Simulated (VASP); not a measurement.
Write the native input for VASP 6.6.1 that does the following.

```yaml
Task: single point
Functional: r2SCAN
Potentials_or_basis: VASP PAW PBE potentials, release 64 (Ho, O)
Cutoff: 520 eV
k_mesh: 7 × 7 × 6
Occupations: gaussian, width 0.05 eV
Spin: collinear spin, ferromagnetic start
Starting_moments: "[4.0, 0.0] μB"
Hubbard_terms: Ho f U = 2 eV
Further_INCAR_settings: ALGO = Normal; EDIFF = 1e-07; NBANDS = 24
```

The structure of HoO lies in POSCAR:

```
HoO
1.0
    3.0640300800      0.0000000000      0.0000000000
   -1.5320150400      2.6535278900      0.0000000000
    0.0000000000      0.0000000000      2.9903415500
Ho O
1 1
Direct
    0.0000000000      0.0000000000      0.0000000000
    0.6666666667      0.3333333333      0.5000000000
```

The cell comes from a database or a generator and needn't be the stable form of this composition.

These files were run (other wordings do the same):

INCAR

```
SYSTEM = HoO
PREC = Accurate
ENCUT = 520
EDIFF = 1E-7
ISMEAR = 0
SIGMA = 0.05
LREAL = .FALSE.
LASPH = .TRUE.
NELM = 120
ALGO = Normal
ISIF = 2
LWAVE = .FALSE.
LCHARG = .TRUE.
ISPIN = 2
MAGMOM = 4 0
LORBIT = 11
LMAXMIX = 6
LDAU = .TRUE.
LDAUTYPE = 2
LDAUL = 3 -1
LDAUU = 2 0
LDAUJ = 0 0
LDAUPRINT = 1
METAGGA = R2SCAN
LMIXTAU = .TRUE.
LELF = .TRUE.
LVHAR = .TRUE.
NBANDS = 24
```

KPOINTS

```
Automatic mesh
0
G
  7 7 6
  0 0 0
```

Potentials or basis: VASP PAW PBE potentials, release 64 (Ho, O).

Launch:

```bash
$ cat potpaw_PBE.64/Ho/POTCAR potpaw_PBE.64/O/POTCAR > POTCAR
$ mpirun -np 1 vasp_std > vasp.out
```

Results of the run:

```
Pressure                                              : 28.2 GPa
Band gap on the k mesh                                : none (metal or under the smearing width)
Net moment                                            : 3.71 μB per cell
Site moments                                          : Ho +3.76; O -0.03 μB
Valence electrons inside the program's atomic spheres : Ho 18.70; O 5.11
```

Caveat: the magnetic or orbital state may not be the lowest; the pressure on the cell as given is tens of GPa; the PAW data sets were made with another functional, which shifts forces and pressure a little; spin-orbit coupling is left out, which moves the levels of the heavy elements.

Run time: 2.1 min on 1 thread of Intel(R) Xeon(R) 6975P-C (Granite Rapids), on a shared host, peak memory 0.19 GiB.
